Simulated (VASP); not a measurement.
Calculation: PBEsol GGA, VASP's PBE PAW potentials (set 64) (plane waves; VASP). For the alloy's cell: Settings: 400 eV cut-off, 5×5×5 Γ-centred mesh, tetrahedra with Blöchl corrections, potentials Zn Se S.

| end member | E (eV/atom) | V (Å³/atom) | gap (eV) |
|---|---|---|---|
| ZnS (zinc blende) | -3.7936 | 19.20 | 2.09 |
| ZnSe (zinc blende) | -3.3859 | 22.36 | 1.24 |

An ordered cell with a fraction 0.25 of the second end member relaxes to

```cif
data_S3SeZn4
_chemical_formula_sum 'Zn4 Se1 S3'
_space_group_name_H-M_alt 'P 1'
_space_group_IT_number 1
_cell_length_a 5.42317
_cell_length_b 5.42317
_cell_length_c 5.42317
_cell_angle_alpha 90.000
_cell_angle_beta 90.000
_cell_angle_gamma 90.000
loop_
_space_group_symop_operation_xyz
  'x, y, z'
loop_
_atom_site_label
_atom_site_type_symbol
_atom_site_fract_x
_atom_site_fract_y
_atom_site_fract_z
_atom_site_occupancy
Zn1 Zn 0.99324 0.99324 0.99324 1
Zn2 Zn 0.50676 0.50676 0.99324 1
Zn3 Zn 0.50676 0.99324 0.50676 1
Zn4 Zn 0.99324 0.50676 0.50676 1
Se1 Se 0.25000 0.25000 0.25000 1
S1 S 0.75000 0.75000 0.25000 1
S2 S 0.75000 0.25000 0.75000 1
S3 S 0.25000 0.75000 0.75000 1
```

**Question.** Estimate the mixing energy, the deviation from a linear volume and the gap.

**Answer.** Its energy is -3.6839 eV/atom, so the mixing energy is 8 meV/atom. The volume of 19.94 Å³/atom lies -0.3 % from the linear mean. The gap is 1.80 eV against a linear mean of 1.88 eV, a bowing parameter of 0.4 eV for this ordering.
